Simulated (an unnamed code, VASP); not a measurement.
# GaSb in two plane-wave programs, part 2 of 2

One calculation is typed for both programs; each brings its own data sets. How far apart do they land? The cell is generated by rule, not measured, and may not be a known phase. The cell is taken from a series of runs on this material, whose earlier steps may have relaxed, scaled, displaced or heated it; both programs get it as it stands.

VASP 6.6.1 and the unnamed code.

So far: The starting structure; VASP: zone-centre phonons, PBEsol.

The structure was built from a prototype and need not be the compound's stable phase.

**3. The unnamed code: zone-centre phonons, PBEsol**

Level of this step: the unnamed code beside VASP: Kohn-Sham DFT, plane waves, PBEsol (unnamed code).

The unnamed code runs on its PAW soft_1 files.

The same cell, functional, mesh and smearing now go to the unnamed code, which takes its cutoff from its data sets.

File input.yaml:

```yaml
crystal:
  lattice:
    - [4.7160150882, -2.9768e-06, 0.0]
    - [-2.3580049661, 4.0841903594, 0.0]
    - [0.0, 0.0, 5.7660595126]
  atoms:
    - { symbol: Ga, position: [0.3333333333, 0.6666666667, 0.25] }
    - { symbol: Ga, position: [0.6666666667, 0.3333333333, 0.75] }
    - { symbol: Sb, position: [0.6666666667, 0.3333333333, 0.25] }
    - { symbol: Sb, position: [0.3333333333, 0.6666666667, 0.75] }
kpoints:
  mp_grid: { grid: [12, 12, 6] }
hamiltonian:
  xc: pbesol
  pseudopotentials: { kind: paw, paw: { folder: soft_1 }, xc_functional: pbe }
scf:
  occupations: { method: methfessel_paxton, width: 0.2 }
output:
  eigenvalues: true
phonons:
  method: dfpt
```

On the command line:

```sh
dft run input.yaml --threads 4 --pin off --max-ram 10240MiB --backend cpu --events-out ev --progress --plain --runs-dir out
```

Numbers of over 12 decimals in the logs are rounded to 6 here.

Output:

```text
Engine: dft, aarch64-unknown-linux-gnu
Pseudopotentials: kind: paw
Pseudopotential: Ga, paw, valence charge 13, recommended cutoff 420 eV (normal), soft_1/Ga.paw
Pseudopotential: Sb, paw, valence charge 15, recommended cutoff 420 eV (normal), soft_1/Sb.paw
Functional definition: PBEsol
  exchange = pbesol_x
  correlation = pbesol_c
Crystal: 4 atoms, lattice volume = 111.061 Å³
Basis set: ecut = 420 eV, 2173 PW (Γ), exchange–correlation on 64×64×80 points (8 copies of the dense FFT grid, shifted against one another)
Bands: 34, of which v1, the nominal top of the filled ones, is band 28 counted from 1 (27 counted from 0)
Symmetry: 24 space group operations
k-points: 242 of 864 (irreducible under 2 space group operations, time reversal used)
Non-local potential: Ga, projectors of the file, l = 0: 2, l = 1: 2, l = 2: 3, l = 3: 1
Non-local potential: Sb, projectors of the file, l = 0: 2, l = 1: 2, l = 2: 2, l = 3: 1
PAW form: soft (Blöchl's): semilocal exchange-correlation on the pseudo side does not see the compensation charge
PAW frozen core: Ga, regenerated for the run's functional, and the local potential with it (the file was generated under x = pbe(κ = 0.804, μ = 0.219515), c = pbe(β = 0.066725))
PAW frozen core: Sb, regenerated for the run's functional, and the local potential with it (the file was generated under x = pbe(κ = 0.804, μ = 0.219515), c = pbe(β = 0.066725))
PAW one-centre angular grid: Ga, 590 points (default); XC on 64 Gauss nodes
PAW one-centre angular grid: Sb, 590 points (default); XC on 64 Gauss nodes
Initial density: superposition of atomic densities (chi_scale 0.1, normalization cell, long waves kept (reshape's long-wave potential 0.00 eV rms))
Initial wavefunctions: pseudopotential atomic-orbital guess
Functional: x = pbesol(κ = 0.804, μ = 0.123457), c = pbesol(β = 0.046)
SCF iter   1: F=—  HF=-20302.407945 eV  |F-HF|=—  |Δ(HF+E_count)|=         —  Δρ=2.55e-2  dr2=5.64e-1  ethr=3.10e-3  ⟨swp⟩=6.0  Hψ=34409  notcnv=0
preconditioner: auto → LDOS  [metal: Δε(μ)=0.032 eV  Ē_g=13.798 eV  σ=0.200 eV  W_gap=0.13  n_scr=22 (ndim 8)  ℏωp=21.1 eV  f_vac=0.058  D(μ)=2.48/eV (n_scr^D=20)  β→1.0]
SCF iter   2: F=—  HF=-20302.265665 eV  |F-HF|=—  |Δ(HF+E_count)|=   1.42e-1  S|Δr|=    0.00e0  Δρ=6.26e-3  dr2=3.30e-2  ethr=1.01e-3  ⟨swp⟩=2.0  Hψ=18129  notcnv=0  defer=263
SCF iter   3: F=—  HF=-20302.261239 eV  |F-HF|=—  |Δ(HF+E_count)|=   4.43e-3  S|Δr|=    0.00e0  Δρ=2.81e-3  dr2=8.26e-3  ethr=5.90e-5  ⟨swp⟩=2.0  Hψ=14778  notcnv=0  defer=263
SCF iter   4: F=—  HF=-20302.256425 eV  |F-HF|=—  |Δ(HF+E_count)|=   4.81e-3  S|Δr|=    0.00e0  Δρ=5.44e-4  dr2=3.33e-4  ethr=1.48e-5  ⟨swp⟩=2.0  Hψ=14774  notcnv=0  defer=263
SCF iter   5: F=—  HF=-20302.256479 eV  |F-HF|=—  |Δ(HF+E_count)|=   5.40e-5  S|Δr|=    0.00e0  Δρ=3.08e-4  dr2=6.25e-5  ethr=5.95e-7  ⟨swp⟩=2.7  Hψ=14564  notcnv=0  defer=263
SCF iter   6: F=—  HF=-20302.256419 eV  |F-HF|=—  |Δ(HF+E_count)|=   5.96e-5  S|Δr|=    0.00e0  Δρ=7.52e-5  dr2=3.55e-6  ethr=1.12e-7  ⟨swp⟩=2.0  Hψ=12345  notcnv=0  defer=263
SCF iter   7: F=—  HF=-20302.256421 eV  |F-HF|=—  |Δ(HF+E_count)|=   2.17e-6  S|Δr|=    0.00e0  Δρ=8.56e-6  dr2=7.49e-8  ethr=6.34e-9  ⟨swp⟩=2.0  Hψ=12438  notcnv=0  defer=261
SCF iter   8: F=—  HF=-20302.256422 eV  |F-HF|=—  |Δ(HF+E_count)|=   3.06e-8  S|Δr|=    0.00e0  Δρ=1.14e-6  dr2=2.31e-9  ethr=1.34e-10  ⟨swp⟩=2.1  Hψ=10473  notcnv=0  defer=261
SCF iter   9: F=—  HF=-20302.256422 eV  |F-HF|=—  |Δ(HF+E_count)|=  4.18e-10  S|Δr|=    0.00e0  Δρ=2.56e-7  dr2=6.53e-11  ethr=4.13e-12  ⟨swp⟩=2.0  Hψ=13811  notcnv=0  defer=261
SCF iter  10: F=-20302.256422 eV  HF=-20302.256422 eV  |F-HF|=1.09e-11  |Δ(HF+E_count)|=    0.00e0  S|Δr|=    0.00e0  Δρ=2.83e-8  dr2=4.34e-13  ethr=1.00e-12  ⟨swp⟩=11.1  Hψ=45683  notcnv=0
SCF 1 converged in 10 iterations: F = -20302.256422 eV  dr2 = 4.34e-13
  greatest PAW one-centre occupation: 0.996 electrons in one spin orbital (limit 2), on the Sb atom at site 3 (counted from 0), in its partial waves of l = 2
DFPT response loops at Γ: preconditioner auto → Kerker (q_TF=auto, 2.434 Å⁻¹) (partly filled bands, converged f_vac=0.098); β = 1.00, the filter's whole step (`scf.mixing.beta` (0.50) is not read by the response loops under this deck's `scf.mixing.preconditioner`; to damp them name `kerker` or `kerker_dos`, under which they read `scf.mixing.beta`, and type it under 1.00, their step now; both keys bind the ground state too); Broyden in place of MSR1
SCF converged after 10 iterations
Stability not checked: this state was not tested for a lower state beside it, because cold or Methfessel-Paxton smearing, or corrected tetrahedra, fill the levels in a way that the test cannot read (fill_not_monotonic; see scf.lower_state_search)
Free energy (F): -20302.256422 eV
Harris-Foulkes:  -20302.256422 eV  (|F-HF|=1.09e-11)
Internal energy: -20302.253665 eV  (E = F + TS)
E sigma→0 (E₀):  -20302.255732 eV
Entropy (-TS):   -0.002756 eV (-0.689 meV/atom)
Fermi energy:    7.868990 eV
--- Per-component energies (eV) ---
  E_band       = -502.372883
  E_kinetic    = 549.933416
  E_local      = -6665.769110  (includes V_loc(G=0)·N_el)
  E_nonlocal   = 594.372916
  E_hartree    = 3415.011629
  E_xc         = -321.883742
  E_vxc        = -293.292443  (∫ρ·V_xc dr)
  E_paw        = -12833.599584  (= ΣΔE_a)
  E_vpaw       = -1517.640767  (= ΣTr[D̂ρ^β])
  E_aug_tail   = -0.000146  (compensation charges beyond the density's cutoff)
  E_ewald      = -5042.708712
  E_core_change = 2.389668  (= ΣΔE_core)
  E_smearing   = -0.002756  (= −TS)
  E_closure    = -0.000000  (closes the sum)
  Σ components = -20302.256422   (vs F -20302.256422, Δ=0.00e0)
--- Band table (eV; the first three rows and the last of 242) ---
  k-point 0: bands = [... 24 lower, 5.5556, 5.5556, 7.8806, 7.8806, 7.8966, 8.1753, 9.8914, 9.8914, ... 2 higher]
  k-point 1: bands = [... 24 lower, 5.6715, 5.6715, 6.6158, 7.6694, 7.6694, 9.6978, 9.9342, 9.9342, ... 2 higher]
  k-point 2: bands = [... 24 lower, 6.0079, 6.0079, 6.0366, 7.1391, 7.1391, 10.1855, 10.1855, 10.2025, ... 2 higher]
  k-point 241: bands = [... 24 lower, 4.8164, 4.8164, 8.4984, 8.4984, 9.9487, 9.9487, 11.3367, 11.3367, ... 2 higher]
--- Phonons (Γ-DFPT): 4 representative perturbations + reference, on 242 of 864 k-points (Σ response iterations 12) ---
  k mesh reduced under 2 symmetry operations, with k and −k counted as one. Each operation leaves every solved perturbation unchanged. A smaller set is not used because it would not reduce the number of displacements times k-points to solve
  ASR residual: 7.627e-5 → 0.000e0 eV/Å²; symmetrization residual: 1.968e-4 eV/Å²
  ASR residual per site (eV/Å²): 7.63e-5 7.63e-5 6.61e-5 6.61e-5
  Γ frequencies (cm⁻¹): 0.00 0.00 0.00 29.72 29.72 45.79 102.49 103.81 180.36 180.36 184.06 184.06
  non-analytic LO–TO correction: not included (Born effective charges unavailable; polar crystals: no LO–TO splitting at Γ)
```

Elapsed: 100 s, on 4 threads of Arm Neoverse V2, shared host; peak memory 2.8 GiB.

**4. Side by side**

Known differences besides the potentials themselves: the data sets hold 56 valence electrons in the unnamed code (on its PAW soft_1 files) and 36 in VASP; the cutoff is 420 eV in the unnamed code and 500 eV in VASP; the unnamed code makes its cores anew for this functional, VASP keeps those of its PBE data sets. Total energies have different zeros and are not compared.

The two programs side by side:

```tsv
quantity	unnamed code	VASP	difference
optical mode 1 to 2 (cm⁻¹)	29.7	30.9	-1.2
optical mode 3 (cm⁻¹)	45.8	45.6	+0.2
optical mode 4 (cm⁻¹)	102.5	104.5	-1.94 %
optical mode 5 (cm⁻¹)	103.8	104.6	-0.75 %
optical mode 6 to 7 (cm⁻¹)	180.4	181.3	-0.54 %
optical mode 8 to 9 (cm⁻¹)	184.1	185.4	-0.70 %
```

Modes are paired by rising frequency, not by their patterns, so a pair may set unlike modes beside each other; they are those without the splitting of longitudinal modes.

**5. Summary of results**

| Item | Value |
| --- | --- |
| r.m.s. difference of the optical zone-centre modes, each program's sorted by frequency (zone-centre phonons, PBEsol) | 1.2 cm⁻¹ |
| difference in optical mode 4 (zone-centre phonons, PBEsol) | -1.9 % |

In words: The r.m.s. difference of the optical zone-centre modes, each program's sorted by frequency is 1.2 cm⁻¹ (zone-centre phonons, PBEsol). The data sets hold unlike numbers of valence electrons (56 in the unnamed code and 36 in VASP), so part of the differences may come from the potentials. Among the rows given in per cent, the largest difference of the zone-centre phonons, PBEsol pair is in optical mode 4, -1.9 %. How closely two codes agree says nothing of how well the functional describes the real material.

[Lines on the potential files, build, host, timing and source positions are cut from VASP's logs without a mark.]

[Logs are printed without paths, hosts, clocks, repeated set-up lines and the standing remarks that a program may print on its own settings, such as how far it seeks lower states.]

[Hosts, paths, dates, database ids (printed as entryN), source tags and the programs' standing remarks are cut or masked in the printed files.]

[VASP runs that did not converge can be left out without a line of their own.]
